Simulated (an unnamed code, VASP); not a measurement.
**GaBiH2 in VASP and in the unnamed code**

```
CELL_PARAMETERS angstrom
4.47700 0.00000 0.00000
-2.23850 3.87720 0.00000
0.00000 0.00000 32.00000
ATOMIC_POSITIONS crystal
Ga 0.33333 0.66667 0.51271
Bi 0.66667 0.33333 0.48677
H 0.33333 0.66667 0.56269
H 0.66667 0.33333 0.42982
```

Alike in both runs: task single point; functional PBE; dispersion D3(BJ); k mesh 9 × 9 × 1; occupations gaussian, width 0.02 eV; no spin polarisation.

|  | VASP | unnamed code |
| --- | --- | --- |
| version | VASP 6.6.1 | unnamed code |
| potentials or method | VASP PAW PBE potentials, release 64 (Ga_d, Bi_d, H) | scalar-relativistic, plane waves, PAW |
| plane-wave cutoff (eV) | 520 | 420 |
| valence electrons in the cell | 30 | 30 |

|  | VASP | unnamed code | unnamed code less VASP |
| --- | --- | --- | --- |
| gap on the k mesh at the Fermi level (eV) | 0.38 | 0.39 | +0.008 |
| least direct gap on the mesh (eV) | 0.38 | 0.39 | +0.008 |
| rms of the force components (eV/Å) | 0.220 | 0.212 | -0.0074 |

Atom by atom the forces differ by 0.008 eV/Å (rms over components). With one functional, cell and mesh, what is left measures potentials, basis and numerics.

Caveats: spin-orbit coupling is left out, which as a rule narrows the gap of such compounds by several tenths of an eV. PBE gaps usually lie below the measured ones, often by a third to a half.

How long it took:

- unnamed code: 15 s of wall time on 1 thread of an Arm Neoverse V2, started by `dft run input.yaml --threads 1 --pin off --max-ram 3072MiB --backend cpu --events-out ev --progress --plain --runs-dir out`.

Each time is that of a single run on a host shared with other jobs, which can slow it. A time includes anything else that the run computed. The unnamed code was a development build.
